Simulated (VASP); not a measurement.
Here is the system:

```
CELL_PARAMETERS angstrom
     11.56740     0.00000     0.00000
      0.00000    11.56740     0.00000
      0.00000     0.00000    11.56740
ATOMIC_POSITIONS crystal
  Ge 0.50000 0.00000 0.00000
  Ge 0.62500 0.12500 0.12500
  Ge 0.75000 0.25000 0.00000
  Ge 0.87500 0.37500 0.12500
  Ge 0.75000 0.00000 0.25000
  Ge 0.87500 0.12500 0.37500
  Ge 0.00000 0.00000 0.00000
  Ge 0.12500 0.12500 0.12500
  Ge 0.25000 0.25000 0.00000
  Ge 0.37500 0.37500 0.12500
  Ge 0.50000 0.50000 0.00000
  Ge 0.62500 0.62500 0.12500
  Ge 0.75000 0.75000 0.00000
  Ge 0.87500 0.87500 0.12500
  Ge 0.25000 0.00000 0.25000
  Ge 0.37500 0.12500 0.37500
  Ge 0.50368 0.24901 0.24819
  Ge 0.75103 0.49972 0.24784
  Ge 0.87500 0.62500 0.37500
  Ge 0.50000 0.00000 0.50000
  Ge 0.62500 0.12500 0.62500
  Ge 0.75036 0.25405 0.50074
  Ge 0.87500 0.37500 0.62500
  Ge 0.75000 0.00000 0.75000
  Ge 0.87500 0.12500 0.87500
  Ge 0.00000 0.50000 0.00000
  Ge 0.12500 0.62500 0.12500
  Ge 0.25000 0.75000 0.00000
  Ge 0.37500 0.87500 0.12500
  Ge 0.00000 0.25000 0.25000
  Ge 0.12500 0.37500 0.37500
  Ge 0.25000 0.50000 0.25000
  Ge 0.37500 0.62500 0.37500
  Ge 0.50000 0.75000 0.25000
  Ge 0.62500 0.87500 0.37500
  Ge 0.00000 0.00000 0.50000
  Ge 0.12500 0.12500 0.62500
  Ge 0.25000 0.25000 0.50000
  Ge 0.37500 0.37500 0.62500
  Ge 0.62500 0.62500 0.62500
  Ge 0.75000 0.75000 0.50000
  Ge 0.87500 0.87500 0.62500
  Ge 0.25000 0.00000 0.75000
  Ge 0.37500 0.12500 0.87500
  Ge 0.50000 0.25000 0.75000
  Ge 0.62500 0.37500 0.87500
  Ge 0.75000 0.50000 0.75000
  Ge 0.87500 0.62500 0.87500
  Ge 0.00000 0.75000 0.25000
  Ge 0.12500 0.87500 0.37500
  Ge 0.00000 0.50000 0.50000
  Ge 0.12500 0.62500 0.62500
  Ge 0.25000 0.75000 0.50000
  Ge 0.37500 0.87500 0.62500
  Ge 0.00000 0.25000 0.75000
  Ge 0.12500 0.37500 0.87500
  Ge 0.25000 0.50000 0.75000
  Ge 0.37500 0.62500 0.87500
  Ge 0.50000 0.75000 0.75000
  Ge 0.62500 0.87500 0.87500
  Ge 0.00000 0.75000 0.75000
  Ge 0.12500 0.87500 0.87500
  Sn 0.50290 0.49713 0.50357
```

Calculation: PBE GGA, VASP's PBE PAW potentials (set 64) (plane waves; VASP). Settings: PREC = Normal, LREAL = Auto, ISYM = 0, EDIFF = 1E-5, 400 eV cut-off, 1×1×1 Γ-centred mesh, Gaussian smearing of 0.050 eV, potentials Ge Sn. Starting moments (MAGMOM): 63*0.0317. The cell's moment is fixed (NUPDOWN = 2).

The supercell is sampled at Γ alone, which is coarse: total energies, pressure and levels can be off, energies of defects by several tenths of an eV.

**Question.** The ions are relaxed. Which structure does the run end with?

**Answer.** 
```
CELL_PARAMETERS angstrom
     11.56740     0.00000     0.00000
      0.00000    11.56740     0.00000
      0.00000     0.00000    11.56740
ATOMIC_POSITIONS crystal
  Ge 0.49944 0.00141 0.00146
  Ge 0.62271 0.13076 0.13074
  Ge 0.74823 0.25185 0.00274
  Ge 0.86926 0.37741 0.13074
  Ge 0.74819 0.00275 0.25193
  Ge 0.86919 0.13088 0.37751
  Ge 0.00014 0.00009 0.99989
  Ge 0.12260 0.12638 0.12635
  Ge 0.25000 0.24784 0.00087
  Ge 0.37578 0.37550 0.12552
  Ge 0.50062 0.49963 0.00007
  Ge 0.62480 0.62447 0.12555
  Ge 0.75247 0.75014 0.00079
  Ge 0.87384 0.87760 0.12626
  Ge 0.24988 0.00068 0.24776
  Ge 0.37578 0.12560 0.37510
  Ge 0.50306 0.26126 0.26089
  Ge 0.73893 0.49709 0.26091
  Ge 0.87457 0.62431 0.37511
  Ge 0.50056 0.00027 0.49951
  Ge 0.62476 0.12562 0.62445
  Ge 0.73902 0.26128 0.49732
  Ge 0.87464 0.37541 0.62451
  Ge 0.75234 0.00077 0.75008
  Ge 0.87373 0.12636 0.87742
  Ge 0.99859 0.50074 0.00151
  Ge 0.12433 0.62620 0.12383
  Ge 0.25074 0.74929 0.99783
  Ge 0.37387 0.87571 0.12381
  Ge 0.99727 0.25189 0.25195
  Ge 0.12517 0.37516 0.37520
  Ge 0.24834 0.49979 0.24746
  Ge 0.37541 0.62469 0.36786
  Ge 0.50034 0.75175 0.24747
  Ge 0.62491 0.87495 0.37523
  Ge 0.99863 0.00146 0.50079
  Ge 0.12430 0.12375 0.62637
  Ge 0.24830 0.24725 0.49970
  Ge 0.37521 0.36757 0.62473
  Ge 0.63250 0.62482 0.62471
  Ge 0.75285 0.75173 0.49969
  Ge 0.87632 0.87576 0.62627
  Ge 0.25066 0.99785 0.74956
  Ge 0.37379 0.12376 0.87596
  Ge 0.50022 0.24740 0.75184
  Ge 0.62491 0.37517 0.87496
  Ge 0.75270 0.49979 0.75180
  Ge 0.87633 0.62624 0.87587
  Ge 0.99937 0.75023 0.24773
  Ge 0.12490 0.87512 0.37475
  Ge 0.99996 0.49953 0.49950
  Ge 0.12603 0.62359 0.62366
  Ge 0.25245 0.74766 0.49999
  Ge 0.37658 0.87401 0.62366
  Ge 0.99938 0.24776 0.75026
  Ge 0.12491 0.37466 0.87525
  Ge 0.25232 0.49989 0.74775
  Ge 0.37658 0.62364 0.87384
  Ge 0.50040 0.74785 0.74779
  Ge 0.62567 0.87520 0.87527
  Ge 0.00218 0.74946 0.74953
  Ge 0.12504 0.87506 0.87517
  Sn 0.52693 0.47313 0.47331
``` The cell ends with 2.00 μB, on the first 30 sites 0.01 0.02 0.03 0.02 0.03 0.02 0.02 0.02 0.02 0.03 0.02 0.03 0.02 0.02 0.02 0.03 0.03 0.03 0.03 0.02 0.03 0.03 0.03 0.02 0.02 0.01 0.02 0.03 0.02 0.03 μB.

**Question.** How much energy does the relaxation gain?

**Answer.** The energy (σ→0) changes by -9.0 meV/atom, in 19 ionic steps.

The cell is a supercell with a defect, built from Ge (diamond): Sn_Ge-vac_Ge.
